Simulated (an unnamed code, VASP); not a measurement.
**Ta26Co (S11(332) boundary in bcc Ta with Co (substitutional)) in two plane-wave programs**

Aim: how closely do two programs agree when they are given the same cell, functional and k mesh? Of the first pair: The structure shown is the start of the unnamed-code relaxation below; VASP solves that cell, so the two are compared at the walk's first step.

Method: plane waves, with VASP 6.6.1 beside it; PBE, in the unnamed code.

### Step 1. Set-up

The cell holds 27 atoms: 26 Ta and 1 Co. Cell: a = 4.671 Å, b = 5.477 Å, c = 30.011 Å, α = 90.0°, β = 90.0°, γ = 90.0°. It derives from Ta. As first built, before any earlier steps moved the atoms or strained the cell (in the runner's words): plane [3, 3, 2]; removed 2; opened 0. Vacuum lies along c.

### Step 2. The unnamed code: relaxation, PBE

The unnamed code runs on its PAW soft_1 files.

The two programs are compared at the cell with which this relaxation starts, whose forces are those of its first step.

Contents of input.yaml:

```yaml
crystal:
  lattice:
    - [4.6705251426, 0.0, 0.0]
    - [0.0, 5.4766761838, 0.0]
    - [0.0, 0.0, 30.0109202606]
  atoms:
    - { symbol: Ta, position: [0.0, 0.2727272727, 0.1666060206] }
    - { symbol: Ta, position: [0.5, 1.0, 0.1900677523] }
    - { symbol: Ta, position: [0.0, 0.7272727272, 0.2135294839] }
    - { symbol: Ta, position: [0.5, 0.4545454545, 0.2369912156] }
    - { symbol: Ta, position: [0.0, 0.1818181818, 0.2604529472] }
    - { symbol: Ta, position: [0.5, 0.9090909091, 0.2839146789] }
    - { symbol: Ta, position: [0.0, 0.6363636363, 0.3073764105] }
    - { symbol: Ta, position: [0.5, 0.3636363636, 0.3308381422] }
    - { symbol: Ta, position: [0.0, 0.0909090909, 0.3542998738] }
    - { symbol: Ta, position: [0.5, 0.8181818182, 0.3777616055] }
    - { symbol: Ta, position: [0.0, 0.5454545454, 0.4012233372] }
    - { symbol: Ta, position: [0.5, 0.2727272727, 0.4246850688] }
    - { symbol: Co, position: [0.0, 0.0, 0.4481468005], spin: 2.0 }
    - { symbol: Ta, position: [0.0, 0.5454545454, 0.4950702638] }
    - { symbol: Ta, position: [0.5, 0.8181818182, 0.5185319954] }
    - { symbol: Ta, position: [0.0, 0.0909090909, 0.5419937271] }
    - { symbol: Ta, position: [0.5, 0.3636363636, 0.5654554587] }
    - { symbol: Ta, position: [0.0, 0.6363636363, 0.5889171904] }
    - { symbol: Ta, position: [0.5, 0.9090909091, 0.612378922] }
    - { symbol: Ta, position: [0.0, 0.1818181818, 0.6358406537] }
    - { symbol: Ta, position: [0.5, 0.4545454545, 0.6593023853] }
    - { symbol: Ta, position: [0.0, 0.7272727272, 0.682764117] }
    - { symbol: Ta, position: [0.5, 1.0, 0.7062258486] }
    - { symbol: Ta, position: [0.0, 0.2727272727, 0.7296875803] }
    - { symbol: Ta, position: [0.5, 0.5454545454, 0.7531493119] }
    - { symbol: Ta, position: [0.0, 0.8181818181, 0.7766110436] }
    - { symbol: Ta, position: [0.5, 0.0909090909, 0.8000727752] }
magnetization:
  spin_polarized: true
kpoints:
  mp_grid: { grid: [5, 5, 1] }
hamiltonian:
  xc: pbe
  pseudopotentials: { kind: paw, paw: { folder: soft_1 } }
scf:
  occupations: { method: fermi_dirac, width: 0.1 }
relax:
  f_tol: 0.03
  max_steps: 80
  constraints: [{ sites: [0, 1, 2, 3, 4] }]
```

Command:

```
dft run input.yaml --threads 4 --pin off --max-ram 15360MiB --backend cpu --events-out ev --progress --plain --runs-dir out
```

Numbers of over 12 decimals in the logs are rounded to 6 here.

The program printed:

```text
Engine: dft, aarch64-unknown-linux-gnu
Pseudopotentials: kind: paw
Pseudopotential: Ta, paw, valence charge 13, recommended cutoff 420 eV (normal), soft_1/Ta.paw
Pseudopotential: Co, paw, valence charge 17, recommended cutoff 420 eV (normal), soft_1/Co.paw
Functional definition: PBE
  parameter kappa = 0.804
  parameter beta = 0.066725
  exchange = pbe_x(kappa = kappa, mu = beta*pi^2/3)
  correlation = pbe_c(beta = beta)
Crystal: 27 atoms, lattice volume = 767.648 Å³
Basis set: ecut = 420 eV, 14945 PW (Γ), exchange–correlation on 64×80×432 points (8 copies of the dense FFT grid, shifted against one another)
Bands: 215, of which v1, the nominal top of the filled ones, is band 178 counted from 1 (177 counted from 0)
Symmetry: 2 space group operations
Space group: Pm (ITA 6), of the structure as read, at distance tolerance 9.2e-5 Å
Magnetic group: BNS 6.18 (UNI 25), of the structure as read, at distance tolerance 9.2e-5 Å
k-points: 9 of 25 (time reversal used)
Non-local potential: Ta, projectors of the file, l = 0: 3, l = 1: 2, l = 2: 2, l = 3: 1
Non-local potential: Co, projectors of the file, l = 0: 3, l = 1: 2, l = 2: 3, l = 3: 1
PAW form: soft (Blöchl's): semilocal exchange-correlation on the pseudo side does not see the compensation charge
PAW one-centre angular grid: Ta, 590 points (default); XC on 64 Gauss nodes
PAW one-centre angular grid: Co, 590 points (default); XC on 64 Gauss nodes
Initial density: superposition of atomic densities (neutral atoms: chi_scale 0, normalization atom)
Starting moments: Σ|m| = 2 μB on 1 of 27 sites
Initial wavefunctions: pseudopotential atomic-orbital guess
Functional: x = pbe(κ = 0.804, μ = 0.219515), c = pbe(β = 0.066725)
SCF iter   1: F=—  HF=-263393.725108 eV  |F-HF|=—  |Δ(HF+E_count)|=         —  Δρ=2.57e-2 (↑2.57e-2 ↓2.55e-2)  dr2=3.22e2  dr2_m=1.59e-2  M=1.575 μB ∫|m|=2.334 μB  β_m=0.30  ethr=3.10e-3  ⟨swp⟩=10.4  Hψ=18519  notcnv=0  defer=1
Mixer restart at iter 1: flushing history
preconditioner: auto → LDOS  [metal: Δε(μ)=0.004 eV  Ē_g=4.207 eV  σ=0.100 eV  W_gap=0.01  n_scr=176 (ndim 8)  ℏωp=15.8 eV  f_vac=0.278  D(μ)=27.03/eV (n_scr^D=198)]
spin=Collinear: LDOS preconditioning applied to the charge; magnetization (m = ρ↑ − ρ↓) channel mixes plain (no charge-response kernel on spin).
SCF iter   2: F=—  HF=-263382.588284 eV  |F-HF|=—  |Δ(HF+E_count)|=    1.11e1  Δρ=1.68e-2 (↑1.68e-2 ↓1.65e-2)  dr2=1.22e2  dr2_m=1.98e-2  M=1.489 μB ∫|m|=2.319 μB  β_m=0.53  ethr=3.10e-3  ⟨swp⟩=4.6  Hψ=6767  notcnv=0  defer=58
SCF iter   3: F=—  HF=-263378.814046 eV  |F-HF|=—  |Δ(HF+E_count)|=    3.77e0  Δρ=9.57e-3 (↑9.35e-3 ↓9.57e-3)  dr2=5.53e1  dr2_m=4.87e-2  M=1.283 μB ∫|m|=2.263 μB  β_m=0.72  ethr=3.10e-3  ⟨swp⟩=9.1  Hψ=14524  notcnv=0  defer=51
SCF iter   4: F=—  HF=-263377.810977 eV  |F-HF|=—  |Δ(HF+E_count)|=    1.00e0  Δρ=3.97e-3 (↑3.28e-3 ↓3.97e-3)  dr2=5.69e-1  dr2_m=4.80e-2  M=1.205 μB ∫|m|=2.221 μB  β_m=0.74  ethr=3.10e-3  ⟨swp⟩=6.3  Hψ=5973  notcnv=0  defer=22
SCF iter   5: F=—  HF=-263377.845234 eV  |F-HF|=—  |Δ(HF+E_count)|=   3.43e-2  Δρ=2.72e-3 (↑2.00e-3 ↓2.72e-3)  dr2=1.71e-1  dr2_m=3.35e-2  M=1.120 μB ∫|m|=2.135 μB  β_m=0.87  ethr=1.60e-4  ⟨swp⟩=3.7  Hψ=6003  notcnv=0  defer=29
SCF iter   6: F=—  HF=-263377.907813 eV  |F-HF|=—  |Δ(HF+E_count)|=         —  Δρ=5.29e-3 (↑4.98e-3 ↓5.29e-3)  dr2=1.81e-1  dr2_m=1.74e-1  M=0.864 μB ∫|m|=1.765 μB  β_m=0.87  ethr=4.83e-5  ⟨swp⟩=2.6  Hψ=7263  notcnv=0  defer=22
SCF iter   7: F=—  HF=-263377.923423 eV  |F-HF|=—  |Δ(HF+E_count)|=   1.56e-2  Δρ=2.89e-3 (↑2.89e-3 ↓2.83e-3)  dr2=3.81e-1  dr2_m=3.02e-2  M=0.783 μB ∫|m|=1.574 μB  β_m=0.94  ethr=4.83e-5  ⟨swp⟩=1.9  Hψ=4388  notcnv=0  defer=23
SCF iter   8: F=—  HF=-263377.908480 eV  |F-HF|=—  |Δ(HF+E_count)|=   1.49e-2  Δρ=1.45e-3 (↑1.45e-3 ↓1.15e-3)  dr2=5.25e-1  dr2_m=5.83e-3  M=0.696 μB ∫|m|=1.389 μB  β_m=0.91  ethr=4.83e-5  ⟨swp⟩=2.1  Hψ=6184  notcnv=0  defer=24
SCF iter   9: F=—  HF=-263377.896020 eV  |F-HF|=—  |Δ(HF+E_count)|=   1.25e-2  Δρ=7.11e-4 (↑4.85e-4 ↓7.11e-4)  dr2=1.61e-1  dr2_m=6.47e-4  M=0.658 μB ∫|m|=1.303 μB  β_m=0.80  ethr=4.83e-5  ⟨swp⟩=1.1  Hψ=3941  notcnv=0  defer=24
[...]
SCF iter  12: F=—  HF=-263377.891147 eV  |F-HF|=—  |Δ(HF+E_count)|=   7.40e-5  Δρ=4.05e-5 (↑4.05e-5 ↓2.66e-5)  dr2=3.62e-5  dr2_m=1.01e-6  M=0.623 μB ∫|m|=1.214 μB  β_m=0.76  ethr=1.30e-7  ⟨swp⟩=2.9  Hψ=7972  notcnv=0  defer=23
[...]
preconditioner: auto → LDOS  [metal: Δε(μ)=0.019 eV  Ē_g=3.809 eV  σ=0.100 eV  W_gap=0.05  n_scr=118 (ndim 8)  ℏωp=15.8 eV  f_vac=0.314  D(μ)=33.87/eV (n_scr^D=290)]
spin=Collinear: LDOS preconditioning applied to the charge; magnetization (m = ρ↑ − ρ↓) channel mixes plain (no charge-response kernel on spin).
SCF iter   2: F=—  HF=-263380.518361 eV  |F-HF|=—  |Δ(HF+E_count)|=   4.79e-4  Δρ=2.36e-4 (↑2.35e-4 ↓2.36e-4)  dr2=4.45e-3  dr2_m=4.12e-5  M=-0.000 μB ∫|m|=0.000 μB  β_m=0.57  ethr=5.22e-6  ⟨swp⟩=1.4  Hψ=4511  notcnv=0  defer=30
SCF iter   3: F=—  HF=-263380.518358 eV  |F-HF|=—  |Δ(HF+E_count)|=   3.06e-6  Δρ=5.91e-5 (↑5.89e-5 ↓5.91e-5)  dr2=2.31e-4  dr2_m=1.24e-6  M=-0.000 μB ∫|m|=0.000 μB  β_m=0.60  ethr=1.25e-6  ⟨swp⟩=2.0  Hψ=4385  notcnv=0  defer=30
[...]
SCF iter   9: F=—  HF=-263380.518376 eV  |F-HF|=—  |Δ(HF+E_count)|=   2.46e-8  Δρ=2.19e-7 (↑2.19e-7 ↓1.99e-7)  dr2=1.53e-9  dr2_m=1.08e-11  M=-0.000 μB ∫|m|=0.000 μB  β_m=0.80  ethr=3.40e-12  ⟨swp⟩=3.3  Hψ=8590  notcnv=0  defer=30
SCF iter  10: F=-263380.518376 eV  HF=-263380.518376 eV  |F-HF|=1.57e-9  |Δ(HF+E_count)|=   4.07e-9  Δρ=2.19e-7 (↑2.01e-7 ↓2.19e-7)  dr2=1.51e-9  dr2_m=7.88e-13  M=-0.000 μB ∫|m|=0.000 μB  ethr=1.00e-12  ⟨swp⟩=1.0  Hψ=12644  notcnv=0
the starting moments were not kept: the SCF closed with an absolute magnetisation of 8.7e-6 μB, where they sum to 2 μB in size (1 site). That is at most 0.1 of that sum. Measured as dr2_m measures the in/out step, that magnetisation stands 3.0e-11 eV from none, at or under the dr2_threshold of 1.0e-7 eV: it is no larger than a step whose dr2_m would equal this threshold.
SCF 18 converged in 10 iterations: F = -263380.518376 eV  dr2 = 1.51e-9
relax step  18: F+E_penalty+E_count = -263380.51837558 eV  Δ(F+E_penalty+E_count) = -1.569e-4 eV  max|allowed force component| = 1.648e-2 eV/Å  Δτ_max = 0.0192 Å  (10 SCF iters, accepted)
SCF converged after 10 iterations
Magnetization: -0.0000 μB (177.5000 up, 177.5000 down)
Absolute magnetization: 0.0000 μB (∫|ρ↑−ρ↓|, with the PAW one-centre terms)
Spin contamination: 0.0000 ħ² per cell (⟨S²⟩ above its minimum at these occupations)
Per-site moments (μB) at R_I (Å): [(-3.161344994160275e-7, 1.179792), (-3.5649294332489355e-8, 1.174353), (3.531582979292179e-8, 1.161602), (-2.8324910567316007e-9, 1.179792), (7.266348668260808e-9, 1.169088), (5.540057568341104e-8, 1.173115), (-2.261385470777535e-8, 1.113886), (4.030046601073546e-8, 1.176371), (1.6227010999094886e-7, 1.029186), (8.492209781794265e-8, 1.160203), (1.1091477375203636e-7, 1.059264), (-9 [...]
Free energy (F): -263380.518376 eV
Harris-Foulkes:  -263380.518376 eV  (|F-HF|=1.57e-9)
Internal energy: -263379.403667 eV  (E = F + TS)
E sigma→0 (E₀):  -263379.961021 eV
Entropy (-TS):   -1.114709 eV (-41.286 meV/atom)
Fermi energy:    10.295835 eV
--- Per-component energies (eV) ---
  E_band       = -5941.493486
  E_kinetic    = 10501.924221
  E_local      = -330481.265790  (includes V_loc(G=0)·N_el)
  E_nonlocal   = 147.532797
  E_hartree    = 161647.480327
  E_xc         = -8430.069541
  E_vxc        = -6173.608923  (∫ρ·V_xc dr)
  E_paw        = -217489.846417  (= ΣΔE_a)
  E_vpaw       = -3231.045901  (= ΣTr[D̂ρ^β])
  E_aug_tail   = 0.002434  (compensation charges beyond the density's cutoff)
  E_ewald      = 120724.838301
  E_smearing   = -1.114709  (= −TS)
  E_closure    = 0.000000  (closes the sum)
  Σ components = -263380.518376   (vs F -263380.518376, Δ=0.00e0)
--- Forces (eV/Å), atoms counted from 1 ---
  atom   1  Ta     0.00000000    -0.24951629     1.89544122
  atom   2  Ta     0.00000000    -0.06866187     0.34629501
  atom   3  Ta    -0.00000000     0.55193697    -0.44489500
  atom   4  Ta    -0.00000000    -0.40385792    -1.03591923
  atom   5  Ta    -0.00000000     0.17225795    -0.76427752
  atom   6  Ta     0.00000000    -0.00091831     0.00457744
  atom   7  Ta     0.00000000     0.00042046     0.00585702
  atom   8  Ta     0.00000000     0.00055194     0.00194367
  atom   9  Ta    -0.00000000    -0.00155945     0.00179997
  atom  10  Ta     0.00000000     0.00296676    -0.00035421
  atom  11  Ta     0.00000000    -0.00052189    -0.01647719
  atom  12  Ta     0.00000000    -0.00154252     0.00185359
  atom  13  Co    -0.00000000     0.00313707    -0.00453961
  atom  14  Ta    -0.00000000    -0.00456976     0.01043266
  atom  15  Ta     0.00000000     0.00185436     0.00373787
  atom  16  Ta    -0.00000000     0.00090891     0.00555524
  atom  17  Ta     0.00000000     0.00064448    -0.00351916
  atom  18  Ta     0.00000000    -0.00383112    -0.00186297
  atom  19  Ta     0.00000000     0.00267684    -0.00671056
  atom  20  Ta     0.00000000    -0.00279698     0.00409937
  atom  21  Ta     0.00000000     0.00096703    -0.00770053
  atom  22  Ta     0.00000000    -0.00412255     0.00820398
  atom  23  Ta     0.00000000     0.00695138    -0.00484483
  atom  24  Ta    -0.00000000     0.00129604     0.00622565
  atom  25  Ta     0.00000000    -0.00110192    -0.00816186
  atom  26  Ta    -0.00000000    -0.00041047     0.00682878
  atom  27  Ta     0.00000000    -0.00316229    -0.00358802
  max |Σ_I F_I| component: 3.12e-6 eV/Å
--- Relaxed structure (18 steps of the walk, 15 accepted, 0 SCFs on fresh bases) ---
  F+E_penalty+E_count = -263380.51837558 eV   max|allowed force component| = 1.648e-2 eV/Å
  atoms:
    - { symbol: Ta, position: [0.0, 0.272727, 0.166606] }
    - { symbol: Ta, position: [0.500000, 1.0, 0.190068] }
    - { symbol: Ta, position: [0.0, 0.727273, 0.213529] }
    - { symbol: Ta, position: [0.500000, 0.454545, 0.236991] }
    - { symbol: Ta, position: [0.0, 0.181818, 0.260453] }
    - { symbol: Ta, position: [0.500000, 0.914033, 0.283624] }
    - { symbol: Ta, position: [-1.0832427900105995e-18, 0.635575, 0.305858] }
    - { symbol: Ta, position: [0.500000, 0.360377, 0.333308] }
    - { symbol: Ta, position: [-3.925777405760138e-19, 0.083280, 0.353750] }
    - { symbol: Ta, position: [0.500000, 0.815075, 0.380070] }
    - { symbol: Ta, position: [-5.076754083081502e-18, 0.539374, 0.394107] }
    - { symbol: Ta, position: [0.500000, 0.253145, 0.433250] }
    - { symbol: Co, position: [-9.619172783868612e-18, -0.021363, 0.434663] }
    - { symbol: Ta, position: [-1.123347026891794e-17, 0.497051, 0.479324] }
    - { symbol: Ta, position: [0.500000, 0.786139, 0.482903] }
    - { symbol: Ta, position: [-1.7986410746955196e-17, 0.041181, 0.516781] }
    - { symbol: Ta, position: [0.500000, 0.323506, 0.536313] }
    - { symbol: Ta, position: [-1.7061982926164907e-17, 0.600162, 0.565000] }
    - { symbol: Ta, position: [0.500000, 0.874240, 0.585223] }
    - { symbol: Ta, position: [-1.8345657806827043e-17, 0.142093, 0.610124] }
    - { symbol: Ta, position: [0.500000, 0.415083, 0.633302] }
    - { symbol: Ta, position: [-1.7997573753315874e-17, 0.686584, 0.657536] }
    - { symbol: Ta, position: [0.500000, 0.961484, 0.678889] }
    - { symbol: Ta, position: [-1.516060060035144e-17, 0.224975, 0.708436] }
    - { symbol: Ta, position: [0.500000, 0.519481, 0.726637] }
    - { symbol: Ta, position: [-1.957156202069924e-17, 0.762487, 0.749176] }
    - { symbol: Ta, position: [0.500000, 0.045584, 0.765295] }
```

Elapsed: 48 min, on 4 threads of Arm Neoverse V1, shared host; peak memory 4.2 GiB.

The column dr2 measures how far the density is from self-consistency, as an energy; F and HF (Harris–Foulkes) agree once it is small.

[end of part 1 of 3]

[Lines on the potential files, build, host, timing and source positions are cut from VASP's logs without a mark.]

[Logs are printed without paths, hosts, clocks, repeated set-up lines and the standing remarks that a program may print on its own settings, such as how far it seeks lower states.]

[Hosts, paths, dates, database ids (printed as entryN), source tags and the programs' standing remarks are cut or masked in the printed files.]

[VASP runs that did not converge can be left out without a line of their own.]
